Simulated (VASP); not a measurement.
Data:

```
CELL_PARAMETERS angstrom
      1.68207     0.97114     5.77261
     -1.68207     0.97114     5.77261
      0.00000    -1.94229     5.77261
ATOMIC_POSITIONS crystal
  Fe 0.00000 0.00000 0.00000
  Cl 0.74719 0.74719 0.74719
  Cl 0.25281 0.25281 0.25281
```

Level of theory: LDA (Ceperley-Alder, Perdew-Zunger), VASP's LDA PAW potentials (set 64) (plane waves; VASP 6.6.1). Settings: 400 eV cut-off, 12×12×12 Γ-centred mesh, tetrahedra with Blöchl corrections, potentials Fe Cl.

The cores are frozen, which limits the accuracy of field gradients. The run has a spin-polarised start. Other spin orders were not tried in this run.

Task: Give the principal components of the electric field gradient (V/Å²) and the asymmetry η at each nucleus.

Result: 
```csv
atom,Vxx,Vyy,Vzz,η
Fe1,8.8,8.8,-17.6,0.00
Cl2,3.9,3.9,-7.7,0.00
Cl3,3.9,3.9,-7.7,0.00
```

The structure comes from a computed database's FeCl2 entry (R-3m); how it stands against other phases isn't given here. It was relaxed first, which changed the volume by -14 %.
